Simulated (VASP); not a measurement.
Given:

```
BN
1.0
    1.25112     0.72233     3.37293
   -1.25112     0.72233     3.37293
    0.00000    -1.44467     3.37293
B N
1 1
Direct
  0.99967   0.99967   0.99967
  0.33276   0.33276   0.33276
```

All values below come from r2SCAN meta-GGA, VASP's PBE PAW potentials (set 64) (plane waves; VASP). Run with 520 eV cut-off, 14×14×14 Γ-centred mesh, tetrahedra with Blöchl corrections, potentials B N.

**Question.** The job: BN (space group R3m), 2 atoms, r2SCAN, static run, 520 eV, 14×14×14 Γ-centred mesh. Roughly how much core time does it take on a busy server core?

**Answer.** About 4 core-minutes (one run on a shared machine, a rough figure). It had 288 irreducible k-points, 8 bands, up to 517 plane waves and 18 electronic steps.

The structure comes from a computed database's BN entry (R3m); how it stands against other phases isn't given here. The cell was not relaxed at this level.
